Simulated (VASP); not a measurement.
Output of a VASP run:

### OSZICAR
```
       N       E                     dE             d eps       ncg     rms          rms(c)
DAV:   1     0.185643908664E+03    0.18564E+03   -0.13611E+04  3000   0.232E+03
DAV:   2     0.811871436017E+01   -0.17753E+03   -0.17704E+03  3007   0.436E+02
DAV:   3    -0.725493443735E+01   -0.15374E+02   -0.15186E+02  3588   0.150E+02
DAV:   4    -0.764119496624E+01   -0.38626E+00   -0.38588E+00  3696   0.262E+01
DAV:   5    -0.765232032051E+01   -0.11125E-01   -0.11125E-01  4693   0.388E+00    0.332E+00
DAV:   6    -0.760559772237E+01    0.46723E-01   -0.28430E-02  3686   0.280E+00    0.197E+00
DAV:   7    -0.758308697911E+01    0.22511E-01   -0.59548E-02  3169   0.317E+00    0.174E-01
DAV:   8    -0.758500021018E+01   -0.19132E-02   -0.62659E-03  3462   0.123E+00    0.615E-02
DAV:   9    -0.758539315358E+01   -0.39294E-03   -0.63643E-04  3949   0.214E-01    0.186E-02
DAV:  10    -0.758539894460E+01   -0.57910E-05   -0.27023E-05  3911   0.538E-02    0.590E-03
DAV:  11    -0.758540291366E+01   -0.39691E-05   -0.76124E-06  2410   0.216E-02    0.177E-03
DAV:  12    -0.758540307974E+01   -0.16608E-06   -0.18488E-07  2417   0.763E-03
   1 F= -.75854031E+01 E0= -.75852686E+01  d E =-.269022E-03
```

OUTCAR:
```
------------------------ aborting loop because EDIFF is reached ----------------------------------------
  FORCE on cell =-STRESS in cart. coord.  units (eV):
  Direction    XX          YY          ZZ          XY          YZ          ZX
  --------------------------------------------------------------------------------------
  Total        1.8204895      2.0032802      1.3706577      0.0000000     -0.3385475      0.0000000
  in kB       43.4724868     47.8374494     32.7307029      0.0000000     -8.0843643      0.0000000
  external PRESSURE =      41.3468797 kB  Pullay stress =       0.0000000 kB
  volume of cell :       67.09
      direct lattice vectors                 reciprocal lattice vectors
     0.000000000  3.157257000  3.314426000    -0.155967455  0.158365315  0.150855684
     3.205797000  0.000000000  3.314426000     0.155967455 -0.158365315  0.150855684
     3.205797000  3.157257000  0.000000000     0.155967455  0.158365315 -0.150855684
 POSITION                                       TOTAL-FORCE (eV/Angst)
 -----------------------------------------------------------------------------------
      0.00000      0.00000      0.00000         0.262998      0.000000      0.000000
      1.63463      1.57863      1.65721        -0.262998      0.000000      0.000000
 -----------------------------------------------------------------------------------
    total drift:                               -0.000140      0.000000     -0.000000
  FREE ENERGIE OF THE ION-ELECTRON SYSTEM (eV)
  ---------------------------------------------------
  free  energy   TOTEN  =        -7.5854030797 eV

  energy  without entropy=       -7.5851340578  energy(sigma->0) =       -7.58526857
```
(Selected blocks of OUTCAR.)

**POSCAR**
```
Sn
1
    0.0000000000     3.1572570000     3.3144260000
    3.2057970000     0.0000000000     3.3144260000
    3.2057970000     3.1572570000     0.0000000000
Sn
2
Direct
  0.0000000000   0.0000000000   0.0000000000
  0.2450510000   0.2549490000   0.2549490000
```

Write an INCAR and KPOINTS that could have produced this output.

One answer among several that fit: the input of the run itself, PBE GGA, plane waves, VASP's PBE PAW potentials (set 64).

**INCAR**
```
LREAL  =  .FALSE.
ENCUT  =  400
LMAXMIX  =  4   ! l cut-off of mixed one-centre charges
LWAVE  =  .FALSE.
EDIFF  =  1E-6   ! SCF stop (eV)
NBANDS  =  15
ISMEAR  =  0   ! Gaussian
GGA  =  PE
NELM  =  100
LASPH  =  .TRUE.   ! aspherical one-centre terms
SIGMA  =  0.05   ! width (eV)
ALGO  =  Normal   ! blocked Davidson
LCHARG  =  .FALSE.
PREC  =  Accurate
ISIF  =  2
SYSTEM  =  Sn
```

File KPOINTS:
```
kpoints
0
gamma
  7 7 7
0 0 0
```

POTCAR, in this order: Sn_d (PBE.64 set). Program: vasp_std.

The compound is Sn in the diamond structure, grey tin, stable below 13 °C. The cell is strained away from cubic (its three axes differ in length) and was not relaxed at this level, and atoms are displaced from their ideal sites. The run is one of a series of settings (NBANDS = 15 against the base run), some of them coarse on purpose. VASP warned that the highest band is occupied, so more bands are needed.
